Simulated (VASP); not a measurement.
OSZICAR of a VASP run on ZnF$_{2}$ (rutile):

File OSZICAR:
```
       N       E                     dE             d eps       ncg     rms          rms(c)
DAV:   1     0.563671596226E+03    0.56367E+03   -0.25439E+04  3116   0.208E+03
DAV:   2     0.346795475234E+02   -0.52899E+03   -0.50609E+03  3449   0.504E+02
DAV:   3    -0.257373497927E+02   -0.60417E+02   -0.60067E+02  3555   0.184E+02
DAV:   4    -0.269669022771E+02   -0.12296E+01   -0.12283E+01  3513   0.287E+01
DAV:   5    -0.269780485270E+02   -0.11146E-01   -0.11146E-01  3569   0.265E+00    0.138E+01
RMM:   6    -0.247825214135E+02    0.21955E+01   -0.75111E+00  3216   0.174E+01    0.100E+01
RMM:   7    -0.247553362484E+02    0.27185E-01   -0.85811E-01  3216   0.787E+00    0.436E+00
RMM:   8    -0.247246424754E+02    0.30694E-01   -0.15913E-01  3121   0.305E+00    0.195E+00
RMM:   9    -0.247225196326E+02    0.21228E-02   -0.47202E-02  3100   0.229E+00    0.178E-01
RMM:  10    -0.247228173900E+02   -0.29776E-03   -0.97647E-03  3142   0.583E-01    0.845E-02
RMM:  11    -0.247231171774E+02   -0.29979E-03   -0.37566E-03  3100   0.589E-01    0.762E-02
RMM:  12    -0.247229609056E+02    0.15627E-03   -0.61420E-04  2947   0.230E-01    0.396E-02
RMM:  13    -0.247229551933E+02    0.57123E-05   -0.17325E-04  2763   0.766E-02    0.168E-02
RMM:  14    -0.247229558172E+02   -0.62398E-06   -0.14408E-05  1883   0.258E-02
   1 F= -.24722956E+02 E0= -.24722956E+02  d E =-.247230E+02
       N       E                     dE             d eps       ncg     rms          rms(c)
DAV:   1    -0.247228291663E+02    0.12603E-03   -0.12963E-01  3513   0.273E+00    0.661E-02
RMM:   2    -0.247232481476E+02   -0.41898E-03   -0.43057E-03  3122   0.468E-01    0.393E-02
RMM:   3    -0.247232563751E+02   -0.82275E-05   -0.34213E-04  2966   0.165E-01    0.200E-02
RMM:   4    -0.247232565044E+02   -0.12929E-06   -0.45007E-05  2212   0.585E-02
   2 F= -.24723257E+02 E0= -.24723257E+02  d E =-.300687E-03
```

### Question
Which electronic solver shows in the log?

### Answer
It is blocked Davidson (ALGO = Normal, or the opening steps of other solvers) and then RMM-DIIS (ALGO = Fast or VeryFast). The INCAR had ALGO = Fast.

### Question
Can the final energy be trusted as converged?

### Answer
Self-consistency was reached. It stopped with EDIFF = 1E-5, NELM = 100, NSW = 20 and EDIFFG = -0.03 after 2 ionic steps (PBEsol GGA, plane waves, VASP's PBE PAW potentials (set 64)).

The compound is ZnF2 in the rutile structure. This run relaxes the ions in a fixed cell. Symmetry was kept, so distortions that lower it aren't found.
